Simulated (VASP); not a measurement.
All values below come from HSE06 screened hybrid, VASP's PBE PAW potentials (set 64) (plane waves; VASP).

A VASP calculation is set up with these files.

**POSCAR**
```
La36O53
1
   11.8208521095     0.0000000000     0.0000000000
   -5.9104260547    10.2371572038     0.0000000000
    0.0000000000     0.0000000000    12.3173448209
La O
36 53
Direct
  0.2147776812   0.0963305661   0.3726649520
  0.1118780668   0.2225665677   0.1250174481
  0.2225674434   0.1121559003   0.8753068549
  0.0965766031   0.2146961596   0.6274335618
  0.2147010115   0.4513628088   0.3727542761
  0.1101464211   0.5564515585   0.1194475919
  0.2229351151   0.4434547436   0.8750826076
  0.1116613260   0.5548237883   0.6228518514
  0.2232477297   0.7780699661   0.3765059465
  0.1100356188   0.8866062945   0.1191417677
  0.2234866621   0.7780783872   0.8746625573
  0.1113549100   0.8891331169   0.6230614588
  0.5553548842   0.1114187735   0.3771203587
  0.4436948765   0.2223698287   0.1250929457
  0.5563075746   0.1097433299   0.8811219713
  0.4513907558   0.2145935263   0.6276081630
  0.5701232534   0.4514709633   0.3729004368
  0.4440057096   0.5541171702   0.1252351123
  0.5542533356   0.4433358663   0.8752490064
  0.4520021445   0.5699164068   0.6275885771
  0.5548297124   0.7767876749   0.3771549027
  0.4435828462   0.8882270529   0.1256988238
  0.5563719326   0.7795133525   0.8810557328
  0.4433725650   0.8882804854   0.6236286043
  0.8893264239   0.1111013180   0.3771368080
  0.7781013651   0.2229448466   0.1256083897
  0.8867430432   0.1098662726   0.8809444425
  0.7782347725   0.2230949669   0.6236148239
  0.8882177946   0.4432365105   0.3764035827
  0.7799185079   0.5564239297   0.1192710669
  0.8883779339   0.4431067665   0.8744766192
  0.7771263170   0.5550823628   0.6229208073
  0.8882987085   0.7781953996   0.3765565791
  0.7780287294   0.8882929745   0.1258738427
  0.8881699716   0.7781821206   0.8744699268
  0.7784191608   0.8884864671   0.6237804367
  0.2209785314   0.1087609689   0.1783105892
  0.1217174584   0.2279228269   0.3346175356
  0.0013613566   0.0013474457   0.9996942018
  0.2272521476   0.1217376808   0.6657692864
  0.1087052520   0.2207438428   0.8217637158
  0.9976690173   0.9975090585   0.5000270768
  0.2210908754   0.4452868746   0.1783807585
  0.1092642253   0.5571163634   0.3205914901
  0.0017479094   0.3335312713   0.0001069411
  0.2273790276   0.4386217855   0.6646695250
  0.1138127373   0.5527729874   0.8201622624
  0.9970769221   0.3330424576   0.4998401882
  0.2233060707   0.7782975238   0.1758757946
  0.1092688110   0.8853231277   0.3204705040
  0.0000771339   0.6664474266   0.9998250988
  0.2215445158   0.7774532447   0.6770597175
  0.1136706078   0.8938131837   0.8202046721
  0.0001727237   0.6666165315   0.5011368135
  0.5527126598   0.1133070079   0.1801661457
  0.4385039159   0.2268838310   0.3349708006
  0.3333581328   0.0013290575   0.0002627255
  0.5571033570   0.1092435003   0.6795078315
  0.4451327612   0.2206842962   0.8215589281
  0.3328282157   0.9969078529   0.5002123076
  0.5578611610   0.4453221806   0.1783692689
  0.4394012769   0.5443772817   0.3354720152
  0.3333325948   0.3333800109   0.0002969900
  0.5446766557   0.4384485270   0.6652586260
  0.4457510894   0.5575176214   0.8214477733
  0.5528657912   0.7722909530   0.1803087838
  0.4449676976   0.8891254055   0.3235270971
  0.3333779784   0.6649626357   0.9997268816
  0.5570661783   0.7805794752   0.6793042879
  0.4431478278   0.8880054820   0.8242169309
  0.3332721118   0.6693036008   0.4999267586
  0.8937653329   0.1135180476   0.1801307987
  0.7774254463   0.2214913231   0.3233476851
  0.6664535590   0.9997523572   0.0006051333
  0.8851107647   0.1089352121   0.6795381815
  0.7782440422   0.2232342508   0.8243734434
  0.6664364641   0.9997987999   0.4990865343
  0.8884996662   0.4433839942   0.1759223665
  0.7815813667   0.5572109585   0.3205721332
  0.6650437559   0.3331094655   0.0001533298
  0.8890183552   0.4449146211   0.6769467956
  0.7726542271   0.5528138596   0.8201405268
  0.6694699534   0.3332760682   0.4999112692
  0.8881811039   0.7779850467   0.1757475688
  0.7775249946   0.8891423230   0.3235926596
  0.6647415330   0.6647063568   0.0003197404
  0.8893618783   0.7775742173   0.6770034190
  0.7782237764   0.8880430560   0.8243599752
  0.6694551438   0.6689984976   0.5002252815
```

### KPOINTS
```
Automatic mesh
0
gamma
 1 1 1
0 0 0
```

INCAR:
```
LASPH=.TRUE.   ! aspherical one-centre terms
HFSCREEN=0.2
PRECFOCK=Fast
GGA=PE   ! PBE
NELMIN=4
EDIFF=1E-5   ! SCF stop (eV)
NELM=50   ! most electronic steps
LWAVE=.FALSE.
NELECT=712.0
LHFCALC=.TRUE.
ISIF=0
AEXX=0.25
ISMEAR=0
LCHARG=.FALSE.
PREC=Normal
ALGO=Normal
LMAXMIX=6
ENCUT=400
ISYM=0
SYSTEM=La36O53
SIGMA=0.05
LREAL=Auto   ! projection in real space or not
```

POTCAR, in this order: La O (PBE.64 set). Program: vasp_gam. Read from the step before: WAVECAR.

What VASP printed:

OSZICAR:
```
       N       E                     dE             d eps       ncg     rms          rms(c)
DAV:   1    -0.886534335783E+03   -0.88653E+03   -0.51034E+01  1424   0.269E+01    0.430E+00
DAV:   2    -0.886398247725E+03    0.13609E+00   -0.29746E+00  1496   0.557E+00    0.280E+00
DAV:   3    -0.886107144222E+03    0.29110E+00   -0.14456E+00  1512   0.311E+00    0.184E+00
DAV:   4    -0.886126619157E+03   -0.19475E-01   -0.30984E-01  1632   0.135E+00    0.134E+00
DAV:   5    -0.886114472972E+03    0.12146E-01   -0.64500E-02  1656   0.699E-01    0.624E-01
DAV:   6    -0.886114481137E+03   -0.81652E-05   -0.16769E-02  1624   0.319E-01    0.346E-01
DAV:   7    -0.886114091261E+03    0.38988E-03   -0.40230E-03  1688   0.196E-01    0.238E-01
DAV:   8    -0.886114068866E+03    0.22395E-04   -0.15644E-03  1712   0.106E-01    0.160E-01
DAV:   9    -0.886114085258E+03   -0.16392E-04   -0.39545E-04  1552   0.684E-02    0.101E-01
DAV:  10    -0.886114097883E+03   -0.12625E-04   -0.96388E-05  1016   0.339E-02    0.634E-02
DAV:  11    -0.886114112964E+03   -0.15081E-04   -0.53285E-05   960   0.241E-02    0.388E-02
DAV:  12    -0.886114123522E+03   -0.10559E-04   -0.11148E-05   656   0.184E-02    0.239E-02
DAV:  13    -0.886114130864E+03   -0.73421E-05   -0.10750E-05   616   0.158E-02
   1 F= -.88611413E+03 E0= -.88611413E+03  d E =-.367602E-14
```

OUTCAR:
```
------------------------ aborting loop because EDIFF is reached ----------------------------------------
  volume of cell :     1490.55
      direct lattice vectors                 reciprocal lattice vectors
    11.820852110  0.000000000  0.000000000     0.084596270  0.048841684  0.000000000
    -5.910426055 10.237157204  0.000000000     0.000000000  0.097683369  0.000000000
     0.000000000  0.000000000 12.317344821     0.000000000  0.000000000  0.081186328
 POSITION                                       TOTAL-FORCE (eV/Angst)
 -----------------------------------------------------------------------------------
      1.96950      0.98615      4.59024        -0.019412     -0.028660     -0.195352
      0.00703      2.27845      1.53988         0.125845      0.079848      0.093986
      1.96805      1.14816     10.78146         0.004643      0.051133     -0.109062
     -0.12733      2.19788      7.72832        -0.028693     -0.040780      0.189277
     -0.12980      4.62067      4.59134        -0.012074      0.025547     -0.195524
     -1.98684      5.69648      1.47128         0.033540     -0.032479      0.147363
      0.01428      4.53972     10.77869         0.053056     -0.018128     -0.072144
     -1.95931      5.67982      7.67188        -0.142640      0.090239      0.156699
     -1.95975      7.96522      4.63755        -0.032244      0.012085     -0.153333
     -3.93951      9.07633      1.46751        -0.003107      0.047184      0.182735
     -1.95697      7.96531     10.77352        -0.055568     -0.022845     -0.169345
     -3.93885      9.10220      7.67446         0.011447     -0.085402      0.141448
      5.90624      1.14061      4.64512         0.068441     -0.063740     -0.097098
      3.93055      2.27643      1.54081        -0.113945      0.071302      0.094997
      5.92740      1.12346     10.85308        -0.054698      0.045622     -0.217143
      4.06748      2.19683      7.73047         0.005279     -0.023102      0.177563
      4.07096      4.62178      4.59314         0.054505      0.001701     -0.213752
      1.97346      5.67258      1.54256         0.004265     -0.135550      0.067587
      3.93144      4.53850     10.78074        -0.068514     -0.024388     -0.095427
      1.97460      5.83432      7.73022        -0.000987     -0.010497      0.145596
      1.96741      7.95210      4.64555         0.019038      0.106252     -0.078952
     -0.00627      9.09292      1.54828        -0.049014     -0.011751      0.168301
      1.96953      7.98000     10.85227         0.007920     -0.083451     -0.203434
     -0.00907      9.09347      7.68145        -0.010680     -0.019354      0.158474
      9.85594      1.13736      4.64532        -0.083992     -0.013393     -0.099445
      7.88012      2.28232      1.54716        -0.006723      0.051966      0.169497
      9.83270      1.12472     10.85090         0.057456      0.025474     -0.190370
      7.88081      2.28386      7.68128        -0.013454      0.012588      0.166447
      7.87977      4.53748      4.63629         0.020331      0.006070     -0.146250
      5.93060      5.69620      1.46910        -0.049938     -0.023882      0.168246
      7.88243      4.53615     10.77123         0.002382      0.042065     -0.150231
      5.90552      5.68247      7.67273         0.097364      0.058560      0.150109
      5.90098      7.96651      4.63818         0.023394     -0.015005     -0.167763
      3.94677      9.09359      1.55043         0.047757     -0.036939      0.142127
      5.89954      7.96637     10.77115         0.048842     -0.009179     -0.144324
      3.95024      9.09558      7.68332        -0.002381     -0.048809      0.147781
      1.96933      1.11340      2.19631        -0.007667     -0.029013      0.028119
      0.09168      2.33328      4.12160         0.026139     -0.053140      0.127503
      0.00813      0.01379     12.31358        -0.007473      0.023921      0.021253
      1.96679      1.24625      8.20051         0.012799      0.005038     -0.141464
     -0.01970      2.25979     10.12195        -0.043606      0.012348     -0.030980
      5.89759     10.21166      6.15901        -0.026163     -0.020345     -0.004821
     -0.01835      4.55847      2.19718        -0.008127      0.037629      0.046603
     -2.00120      5.70329      3.94884         0.011540     -0.005706      0.025512
     -1.95065      3.41441      0.00132         0.020962     -0.038282      0.001355
      0.09537      4.49024      8.18696         0.016855      0.010268     -0.097959
     -1.92176      5.65882     10.10222        -0.054760      0.020489     -0.006511
      9.81788      3.40941      6.15670        -0.018071     -0.002472      0.017876
     -1.96040      7.96755      2.16632         0.007277     -0.019389     -0.028869
     -3.94099      9.06319      3.94735        -0.003249     -0.016989      0.025184
     -3.93808      6.82253     12.31519        -0.005929      0.008857     -0.057342
     -1.97623      7.95891      8.33958         0.048267     -0.030476     -0.003600
     -3.93913      9.15011     10.10274         0.005313     -0.069679      0.030880
     -3.93795      6.82426      6.17267        -0.011178      0.006708     -0.020781
      5.86384      1.15994      2.21917         0.099401     -0.037693     -0.021220
      3.84251      2.32265      4.12595         0.026255      0.043704      0.120627
      3.93272      0.01361      0.00324         0.002505      0.024566     -0.002771
      5.93976      1.11834      8.36973         0.021064     -0.016210     -0.008699
      3.95751      2.25918     10.11942         0.050661      0.001294      0.003221
     -1.95784     10.20550      6.16129         0.011546     -0.016451      0.000868
      3.96235      4.55883      2.19704         0.008846      0.003718      0.059422
      1.97660      5.57288      4.13212        -0.039385      0.004718      0.101865
      1.96986      3.41286      0.00366        -0.002464     -0.008430     -0.027252
      3.84712      4.48847      8.19422         0.002687      0.024187     -0.121134
      1.97399      5.70740     10.11806        -0.007762      0.013290     -0.011916
      1.97078      7.90606      2.22093        -0.015804      0.101540     -0.011422
      0.00479      9.10212      3.98499         0.010289     -0.003291     -0.036597
      0.01060      6.80733     12.31398         0.026534     -0.007187      0.012748
      1.97144      7.99091      8.36723        -0.009809      0.061337      0.005441
     -0.01011      9.09065     10.15216         0.065881      0.046673      0.033295
     -0.01631      6.85177      6.15777        -0.020250      0.026889     -0.000139
      9.89413      1.16210      2.21873        -0.077276     -0.047757     -0.025312
      7.88072      2.26744      3.98278        -0.013385     -0.001158     -0.038028
      1.96909     10.23462      0.00745         0.005943     -0.001593      0.070339
      9.81891      1.11519      8.37011        -0.002635      0.020717     -0.012158
      7.88010      2.28528     10.15409        -0.007017     -0.060327      0.029603
      1.96861     10.23510      6.14742         0.011274      0.005724      0.023700
      7.88223      4.53899      2.16690         0.003190     -0.010150     -0.035856
      5.94560      5.70426      3.94860        -0.050244     -0.007594      0.033975
      5.89257      3.41009      0.00189        -0.021609     -0.025452     -0.006229
      7.87932      4.55466      8.33819         0.037133     -0.014565     -0.005092
      5.86607      5.65924     10.10195         0.057321      0.025625      0.015376
      5.94390      3.41180      6.15758         0.025936     -0.003453     -0.002864
      5.90083      7.96436      2.16474         0.000914      0.016308     -0.019891
      3.93580      9.10229      3.98580        -0.009410     -0.021083     -0.036472
      3.92911      6.80470      0.00394        -0.023547     -0.002097     -0.007436
      5.91722      7.96015      8.33888        -0.029587     -0.015011     -0.001330
      3.95056      9.09104     10.15393        -0.062529      0.028183      0.025798
      3.95946      6.84864      6.16145         0.024961      0.030957     -0.005699
 -----------------------------------------------------------------------------------
    total drift:                                0.005751      0.014080      0.004017
  FREE ENERGIE OF THE ION-ELECTRON SYSTEM (eV)
  ---------------------------------------------------
  free  energy   TOTEN  =      -886.1141308644 eV

  energy  without entropy=     -886.1141308644  energy(sigma->0) =     -886.11413086

  exchange ACFDT corr.  =         0.00000000  see jH, gK, PRB 81, 115126
```
(Selected blocks of OUTCAR.)

This is a single-point run: the electronic steps converged, and the atoms were held fixed, with forces of up to 0.23 eV/Å left on them.  The cell is charged, with a uniform compensating background. The supercell is sampled at Γ alone, which is coarse: total energies, pressure and levels can be off, energies of defects by several tenths of an eV.

The cell is a supercell with a defect, built from a database entry that may be metastable or hypothetical: vac_O4, charge +2. The cell's shape comes from a PBE relaxation. The run is not spin-polarised, so no state with unpaired spins was tried.
